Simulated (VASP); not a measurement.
# WSeS in VASP: a series of runs, part 2 of 2

VASP 6.6.1.

### 5 Phonons, PBE+D3(BJ)

POSCAR

```
WSeS
1.0
    3.2228392444      0.0000000000      0.0000000000
   -1.6114196222      2.7910606601      0.0000000000
    0.0000000000      0.0000000000     21.3211447300
  W               S               Se
     1     1     1
Direct
     0.0000000000000000    0.0000000000000000    0.5027952916379235
     0.3333333300000021    0.6666666699999979    0.5751123372098235
     0.3333333300000021    0.6666666699999979    0.4220923711522531
```

INCAR.step1

```
  PREC = Accurate
  ENCUT = 600
  EDIFF = 1E-8
  ISMEAR = 0
  SIGMA = 0.03
  LREAL = False
  LASPH = True
  NELM = 80
  ALGO = Normal
  ISIF = 2
  LWAVE = False
  LCHARG = False
  GGA = PE
  IVDW = 12
  LATTICE_CONSTRAINTS = .TRUE. .TRUE. .FALSE.
  IBRION = 2
  NSW = 40
  EDIFFG = -0.002
```

INCAR.step2

```
  PREC = Accurate
  ENCUT = 600
  EDIFF = 1E-8
  ISMEAR = 0
  SIGMA = 0.03
  LREAL = False
  LASPH = True
  NELM = 80
  ALGO = Normal
  ISIF = 2
  LWAVE = False
  LCHARG = False
  GGA = PE
  IVDW = 12
  LATTICE_CONSTRAINTS = .TRUE. .TRUE. .FALSE.
  IBRION = 6
  NFREE = 2
  POTIM = 0.015
  NSW = 1
```

KPOINTS

```
Automatic mesh
0
Gamma
  12 12 1
```

Potentials or basis: VASP PAW PBE potentials, release 64 (W_sv, S, Se).

On the command line:

```console
$ cat potpaw_PBE.64/W_sv/POTCAR potpaw_PBE.64/S/POTCAR potpaw_PBE.64/Se/POTCAR > POTCAR
$ cp INCAR.step1 INCAR
$ mpirun -np 1 vasp_std > vasp.out
$ cp CONTCAR POSCAR
$ cp INCAR.step2 INCAR
$ mpirun -np 1 vasp_std > vasp.out
```

OUTCAR:

```text
PREC = Accurate
   ENCUT = 600
   EDIFF = 1E-8
   ISMEAR = 0
   LREAL = False
   LASPH = True
   NELM = 80
   ISIF = 2
   GGA = PE
   IVDW = 12
   IBRION = 6
   NFREE = 2
   POTIM = 0.015
   NSW = 1
 IVDW          = 12

 ion  position               nearest neighbor table
   1  0.000  0.000  0.503-   2 2.42   2 2.42   2 2.42   3 2.53   3 2.53   3 2.53
   2  0.333  0.667  0.575-   1 2.42   1 2.42   1 2.42
   3  0.333  0.667  0.422-   1 2.53   1 2.53   1 2.53

  LATTYP: Found a hexagonal cell.
 ALAT       =     3.2228392444
 C/A-ratio  =     6.6156401586

  Lattice vectors:

 A1 = (   3.2228392444,   0.0000000000,   0.0000000000)
 A2 = (  -1.6114196222,   2.7910606601,   0.0000000000)
 A3 = (   0.0000000000,   0.0000000000,  21.3211447300)

Analysis of symmetry for initial positions (statically):
=====================================================================
 Subroutine PRICEL returns:
 Original cell was already a primitive cell.
[... 398 lines left out ...]
      3     -39.9773      2.00000
      4     -39.9773      2.00000
      5     -16.6831      2.00000
      6     -15.2259      2.00000
[... 403 lines left out ...]
  FREE ENERGIE OF THE ION-ELECTRON SYSTEM (eV)
  ---------------------------------------------------
  free  energy   TOTEN  =       -23.5803164384 eV

  energy  without entropy=      -23.5803164384  energy(sigma->0) =      -23.58031644

 INTERNAL STRAIN TENSORS FROM DISPLACED ATOMS
 ============================================

 INTERNAL STRAIN TENSOR FOR ION    1 for displacements in x,y,z  (eV/Angst):
          X           Y           Z          XY          YZ          ZX
  --------------------------------------------------------------------------------
  x    -0.00000     0.00000     0.00000    -7.02698     0.00000     0.27366
  y    -7.02698     7.02698     0.00000    -0.00000     0.27365     0.00000
  z     0.16503     0.16503    -1.31699     0.00000     0.00000     0.00000

 INTERNAL STRAIN TENSOR FOR ION    3 for displacements in x,y,z  (eV/Angst):
          X           Y           Z          XY          YZ          ZX
  --------------------------------------------------------------------------------
  x     0.00000     0.00000     0.00000     3.14067     0.00000    14.69695
  y     3.14067    -3.14067     0.00000     0.00000    14.69696     0.00000
  z    10.92701    10.92701    30.71403     0.00000     0.00000     0.00000

 Eigenvectors and eigenvalues of the dynamical matrix
 ----------------------------------------------------

   1 f  =   12.382843 THz    77.803697 2PiTHz  413.047183 cm-1    51.211301 meV
             X         Y         Z           dx          dy          dz
      0.000000  0.000000 10.720118    -0.000000   -0.000000   -0.412049
     -0.000000  1.860707 12.262114     0.000000    0.000000    0.909843
     -0.000000  1.860707  8.999485     0.000000    0.000000    0.049003
[... 43 lines left out ...]
   9 f/i=    0.000773 THz     0.004856 2PiTHz    0.025782 cm-1     0.003197 meV
             X         Y         Z           dx          dy          dz
      0.000000  0.000000 10.720118    -0.787067   -0.063782    0.000000
     -0.000000  1.860707 12.262114    -0.328618   -0.026630    0.000000
     -0.000000  1.860707  8.999485    -0.515764   -0.041796    0.000000

 ELASTIC MODULI CONTR FROM IONIC RELAXATION (kBar)
 Direction    XX          YY          ZZ          XY          YZ          ZX
 --------------------------------------------------------------------------------
 XX        -130.8067    -88.8052   -299.9314      0.0000      4.9878      0.0000
 YY         -88.8052   -130.8067   -299.9314     -0.0000     -4.9878     -0.0000
 ZZ        -299.9314   -299.9314   -820.1145     -0.0000     -0.0000     -0.0000
 XY           0.0000     -0.0000     -0.0000    -21.0008      0.0000      4.9879
 YZ           4.9878     -4.9878     -0.0000      0.0000   -404.0166     -0.0000
 ZX           0.0000     -0.0000     -0.0000      4.9879     -0.0000   -404.0161
 --------------------------------------------------------------------------------
```

OUTCAR.step1:

```text
PREC = Accurate
   ENCUT = 600
   EDIFF = 1E-8
   ISMEAR = 0
   LREAL = False
   LASPH = True
   NELM = 80
   ISIF = 2
   GGA = PE
   IVDW = 12
   IBRION = 2
[... 288 lines left out ...]
 cond. band min:      -0.0993561808   @ k =   0.1667   0.1667   0.0000
 fundamental gap:      1.7911920494
 Fermi energy:        -1.7582957543

 k-point     1 :       0.0000    0.0000    0.0000
  band No.  band energies     occupation
      1     -75.8871      2.00000
      2     -40.1363      2.00000
      3     -39.9811      2.00000
      4     -39.9811      2.00000
      5     -16.7190      2.00000
      6     -15.2268      2.00000
[... 403 lines left out ...]
  FREE ENERGIE OF THE ION-ELECTRON SYSTEM (eV)
  ---------------------------------------------------
  free  energy   TOTEN  =       -23.5821348469 eV

  energy  without entropy=      -23.5821348469  energy(sigma->0) =      -23.58213485

 reached required accuracy - stopping structural energy minimisation
```

OSZICAR.step1:

```text
N       E                     dE             d eps       ncg     rms          rms(c)
DAV:   1     0.196849158937E+03    0.19685E+03   -0.14381E+04   806   0.137E+03
DAV:   2    -0.764309561386E+01   -0.20449E+03   -0.20052E+03   869   0.274E+02
DAV:   3    -0.235472893013E+02   -0.15904E+02   -0.15867E+02   905   0.778E+01
DAV:   4    -0.238007250162E+02   -0.25344E+00   -0.25297E+00   928   0.110E+01
[... 30 lines left out ...]
   2 F= -.23582135E+02 E0= -.23582135E+02  d E =-.919737E-08
       N       E                     dE             d eps       ncg     rms          rms(c)
DAV:   1    -0.226108246483E+02    0.75054E-05   -0.14241E-05   711   0.580E-02    0.214E-03
DAV:   2    -0.226108248411E+02   -0.19286E-06   -0.20002E-06   648   0.118E-02    0.921E-04
DAV:   3    -0.226108248485E+02   -0.73924E-08   -0.33564E-08   865   0.188E-03
   3 F= -.23582135E+02 E0= -.23582135E+02  d E =-.126821E-06
```

Run time: 19 min. Hardware: 1 thread of Intel Xeon 6975P-C (Granite Rapids), shared host; peak memory 0.74 GiB.

What came out:

```yaml
Highest_phonon_frequency_at_Γ_LO-TO_splitting_left_out: 413 cm⁻¹
Dispersion_energy_per_atom: -0.323 eV
```

Phonon frequencies in cm⁻¹ (negative: imaginary):
```csv
q point,frequencies
"(0.000, 0.000, 0.000)",0 0 0 199 199 277 325 325 413
```

### 6 Phonons, LDA

This run uses another cell than the first one, of 62.60 Å³/atom, 0.979 times its volume.

POSCAR

```
WSeS
1.0
    3.1892736495      0.0000000000      0.0000000000
   -1.5946368248      2.7619920022      0.0000000000
    0.0000000000      0.0000000000     21.3211447300
  W               S               Se
     1     1     1
Direct
     0.0000000000000000    0.0000000000000000    0.5027403930662923
     0.3333333300000021    0.6666666699999979    0.5743867644279368
     0.3333333300000021    0.6666666699999979    0.4228728425057639
```

INCAR.step1

```
SYSTEM = WSeS
  PREC = Accurate
  ENCUT = 600
  EDIFF = 1E-8
  ISMEAR = 0
  SIGMA = 0.03
  LREAL = .FALSE.
  LASPH = .TRUE.
  NELM = 80
  ALGO = Fast
  ISIF = 2
  LWAVE = .FALSE.
  LCHARG = .FALSE.
  GGA = CA
  LATTICE_CONSTRAINTS = .TRUE. .TRUE. .FALSE.
  IBRION = 2
  NSW = 40
  EDIFFG = -0.002
```

INCAR.step2

```
SYSTEM = WSeS
  PREC = Accurate
  ENCUT = 600
  EDIFF = 1E-8
  ISMEAR = 0
  SIGMA = 0.03
  LREAL = .FALSE.
  LASPH = .TRUE.
  NELM = 80
  ALGO = Fast
  ISIF = 2
  LWAVE = .FALSE.
  LCHARG = .FALSE.
  GGA = CA
  LATTICE_CONSTRAINTS = .TRUE. .TRUE. .FALSE.
  IBRION = 6
  NFREE = 2
  POTIM = 0.015
  NSW = 1
```

KPOINTS

```
regular mesh
0
G
  12 12 1
  0 0 0
```

Potentials or basis: VASP PAW LDA potentials, release 64 (W_sv, S, Se).

On the command line:

```console
$ cat potpaw_LDA.64/W_sv/POTCAR potpaw_LDA.64/S/POTCAR potpaw_LDA.64/Se/POTCAR > POTCAR
$ cp INCAR.step1 INCAR
$ mpirun -np 1 vasp_std > vasp.out
$ cp CONTCAR POSCAR
$ cp INCAR.step2 INCAR
$ mpirun -np 1 vasp_std > vasp.out
```

OUTCAR:

```text
SYSTEM = WSeS
   PREC = Accurate
   ENCUT = 600
   EDIFF = 1E-8
   ISMEAR = 0
   LREAL = .FALSE.
   LASPH = .TRUE.
   NELM = 80
   ISIF = 2
   GGA = CA
   IBRION = 6
   NFREE = 2
   POTIM = 0.015
   NSW = 1

 ion  position               nearest neighbor table
   1  0.000  0.000  0.503-   2 2.39   2 2.39   2 2.39   3 2.51   3 2.51   3 2.51
   2  0.333  0.667  0.574-   1 2.39   1 2.39   1 2.39
   3  0.333  0.667  0.423-   1 2.51   1 2.51   1 2.51

  LATTYP: Found a hexagonal cell.
 ALAT       =     3.1892736495
 C/A-ratio  =     6.6852666385

  Lattice vectors:

 A1 = (   3.1892736495,   0.0000000000,   0.0000000000)
 A2 = (  -1.5946368248,   2.7619920022,   0.0000000000)
 A3 = (   0.0000000000,   0.0000000000,  21.3211447300)

Analysis of symmetry for initial positions (statically):
=====================================================================
 Subroutine PRICEL returns:
 Original cell was already a primitive cell.

 Routine SETGRP: Setting up the symmetry group for a
 hexagonal supercell.

 Subroutine GETGRP returns: Found  6 space group operations
 (whereof  6 operations were pure point group operations)
 out of a pool of 24 trial point group operations.

The static configuration has the point symmetry C_3v.

Analysis of symmetry for dynamics (positions and initial velocities):
=====================================================================
 Subroutine PRICEL returns:
 Original cell was already a primitive cell.

 Routine SETGRP: Setting up the symmetry group for a
 hexagonal supercell.

 Subroutine GETGRP returns: Found  6 space group operations
 (whereof  6 operations were pure point group operations)
 out of a pool of 24 trial point group operations.

The dynamic configuration has the point symmetry C_3v.

 Subroutine INISYM returns: Found  6 space group operations
 (whereof  6 operations are pure point group operations),
 and found     1 'primitive' translations

----------------------------------------------------------------------------------------

                                     Primitive cell

  volume of cell :     187.8126

  direct lattice vectors                    reciprocal lattice vectors
     3.189273650  0.000000000  0.000000000     0.313551018  0.181028765  0.000000000
    -1.594636825  2.761992002  0.000000000     0.000000000  0.362057529  0.000000000
     0.000000000  0.000000000 21.321144730     0.000000000  0.000000000  0.046901797

  length of vectors
     3.189273650  3.189273651 21.321144730     0.362057529  0.362057529  0.046901797

  position of ions in fractional coordinates (direct lattice)
     0.000000000  0.000000000  0.502740393
     0.333333330  0.666666670  0.574386764
     0.333333330  0.666666670  0.422872843
[... 96 lines left out ...]
   LORBIT       =      0    0 simple, 1 ext, 2 COOP (PROOUT), +10 PAW based schemes
   GGA     = CA    functional components
   LHFCALC =     F    Hartree Fock is set to
   AEXX    =    0.0000 exact exchange contribution
   IVDW    =     0    specifies the selected vdW correction
   LEPSILON=     F    determine dielectric tensor
   LRPA    =     F    only Hartree local field effects (RPA)
 finite differences with symmetry
 non-spin polarized calculation
 RMM-DIIS sequential band-by-band and
 Gauss-broadening in eV      SIGMA  =   0.03
  energy-cutoff  :      600.00
  volume of cell :      187.81
 maximum number of plane-waves:      6309
 NGX is ok and might be reduce to    28
   NGX = 13   NGY = 13   NGZ = 85

--------------------------------------- Ionic step        1  -------------------------------------------

 number of electron      26.0000000 magnetization

 Free energy of the ion-electron system (eV)
  ---------------------------------------------------
  ext. energy  EPLUGINS =         0.00000000
  ---------------------------------------------------
  free energy    TOTEN  =       -25.11261331 eV

  energy without entropy =      -25.11261331  energy(sigma->0) =      -25.11261331

------------------------ aborting loop because EDIFF is reached ----------------------------------------

  FORCE on cell =-STRESS in cart. coord.  units (eV):
  Direction    XX          YY          ZZ          XY          YZ          ZX
  --------------------------------------------------------------------------------------
  -------------------------------------------------------------------------------------
  Total        0.0008770      0.0008770     -0.0098859     -0.0000000      0.0000000     -0.0000000
  in kB        0.0074816      0.0074816     -0.0843339     -0.0000000      0.0000000     -0.0000000
  external PRESSURE =      -0.0231235 kB  Pullay stress =       0.0000000 kB
[... 92 lines left out ...]
  FREE ENERGIE OF THE ION-ELECTRON SYSTEM (eV)
  ---------------------------------------------------
  free  energy   TOTEN  =       -25.1102611872 eV

  energy  without entropy=      -25.1102611872  energy(sigma->0) =      -25.11026119

[... ionic steps 4 to 10 ...]

--------------------------------------- Ionic step       11  -------------------------------------------

 number of electron      26.0000000 magnetization

------------------------ aborting loop because EDIFF is reached ----------------------------------------
[... 69 lines left out ...]
--------------------------------------- Ionic step       13  -------------------------------------------

 number of electron      25.9999999 magnetization

 Free energy of the ion-electron system (eV)
  ---------------------------------------------------
  ext. energy  EPLUGINS =         0.00000000
  ---------------------------------------------------
  free energy    TOTEN  =       -25.11069619 eV

  energy without entropy =      -25.11069619  energy(sigma->0) =      -25.11069619

 E-fermi :  -1.7605     XC(G=0):  -3.8186

 val. band max:       -2.0556998442   @ k =   0.3333   0.3333   0.0000
 cond. band min:      -0.2641705728   @ k =   0.1667   0.1667   0.0000
 fundamental gap:      1.7915292715
 Fermi energy:        -1.7605029198

 k-point     1 :       0.0000    0.0000    0.0000
  band No.  band energies     occupation
      1     -75.4989      2.00000
      2     -40.0508      2.00000
      3     -39.8493      2.00000
      4     -39.8493      2.00000
      5     -16.9727      2.00000
      6     -15.3937      2.00000
[... 399 lines left out ...]
  FREE ENERGIE OF THE ION-ELECTRON SYSTEM (eV)
  ---------------------------------------------------
  free  energy   TOTEN  =       -25.1106961895 eV

  energy  without entropy=      -25.1106961895  energy(sigma->0) =      -25.11069619

 INTERNAL STRAIN TENSORS FROM DISPLACED ATOMS
 ============================================

 INTERNAL STRAIN TENSOR FOR ION    1 for displacements in x,y,z  (eV/Angst):
          X           Y           Z          XY          YZ          ZX
  --------------------------------------------------------------------------------
  x     0.00000    -0.00000     0.00000    -7.69786    -0.00000     0.37324
  y    -7.69786     7.69786     0.00000    -0.00000     0.37324    -0.00000
  z     0.21809     0.21809    -1.37388    -0.00000     0.00000    -0.00000

 INTERNAL STRAIN TENSOR FOR ION    3 for displacements in x,y,z  (eV/Angst):
          X           Y           Z          XY          YZ          ZX
  --------------------------------------------------------------------------------
  x    -0.00000     0.00000     0.00000     3.40498    -0.00000    15.35767
  y     3.40498    -3.40498     0.00000     0.00000    15.35766    -0.00000
  z    11.76690    11.76690    31.96722    -0.00000     0.00000     0.00000

 Eigenvectors and eigenvalues of the dynamical matrix
 ----------------------------------------------------

   1 f  =   12.682517 THz    79.686603 2PiTHz  423.043221 cm-1    52.450651 meV
             X         Y         Z           dx          dy          dz
      0.000000  0.000000 10.719001     0.000000   -0.000000   -0.411186
     -0.000000  1.841328 12.246583    -0.000000    0.000000    0.910324
     -0.000000  1.841328  9.016133    -0.000000    0.000000    0.047285
[... 43 lines left out ...]
   9 f/i=    0.000450 THz     0.002828 2PiTHz    0.015012 cm-1     0.001861 meV
             X         Y         Z           dx          dy          dz
      0.000000  0.000000 10.719001    -0.000000   -0.000000   -0.789624
     -0.000000  1.841328 12.246583    -0.000000   -0.000000   -0.329790
     -0.000000  1.841328  9.016133    -0.000000   -0.000000   -0.517429

 ELASTIC MODULI CONTR FROM IONIC RELAXATION (kBar)
 Direction    XX          YY          ZZ          XY          YZ          ZX
 --------------------------------------------------------------------------------
 XX        -148.2203    -99.7727   -326.9693      0.0000      6.3708     -0.0000
 YY         -99.7727   -148.2203   -326.9693      0.0000     -6.3708      0.0000
 ZZ        -326.9693   -326.9693   -863.1996      0.0000     -0.0000      0.0000
 XY           0.0000      0.0000      0.0000    -24.2238      0.0000      6.3708
 YZ           6.3708     -6.3708     -0.0000      0.0000   -428.0839      0.0000
 ZX          -0.0000      0.0000      0.0000      6.3708      0.0000   -428.0839
 --------------------------------------------------------------------------------
```

Run time: 21 min. Hardware: 1 thread of Intel Xeon 6975P-C (Granite Rapids), shared host; peak memory 0.69 GiB.

Results:

- Highest phonon frequency at Γ, LO-TO splitting left out: 423 cm⁻¹

Phonon frequencies in cm⁻¹ (negative: imaginary):
```tsv
q point	frequencies
(0.000, 0.000, 0.000)	0 0 0 205 205 284 335 335 423
```

### 7 Summary

| task | level | potentials or basis | spin | cell | cutoff (eV) | dipole correction | by perturbation theory | gap on the mesh (eV) | largest force (eV/Å) |
| --- | --- | --- | --- | --- | --- | --- | --- | --- | --- |
| band structure | PBE+D3(BJ) | VASP PAW PBE potentials, release 64 (W_sv, S, Se) | off | P3m1, 63.93 Å³/atom | 520 | yes | - | 1.79 | 0.01 |
| band structure | PBE+D3(BJ) | VASP PAW PBE potentials, release 64 (W_sv, S, Se) | SOC, no magnetisation | P3m1, 63.93 Å³/atom | 520 | yes | - | - | 0.03 |
| band structure | r2SCAN | VASP PAW PBE potentials, release 64 (W_sv, S, Se) | off | P3m1, 63.93 Å³/atom | 520 | yes | - | 1.93 | 0.26 |
| phonons | PBE+D3(BJ) | VASP PAW PBE potentials, release 64 (W_sv, S, Se) | off | P3m1, 63.93 Å³/atom | 600 | - | no | - | - |
| phonons | LDA | VASP PAW LDA potentials, release 64 (W_sv, S, Se) | off | P3m1, 62.6 Å³/atom | 600 | - | no | - | - |

Alike in all rows: k mesh 12 × 12 × 1; smearing gaussian 0.03 eV.

Caveats: spin-orbit coupling is left out, which moves the levels of the heavy elements (some runs); the PAW data sets were made with another functional, which shifts forces and pressure a little (some runs).

Total energies depend on the potentials used, so only differences within one code and one set of settings carry meaning.
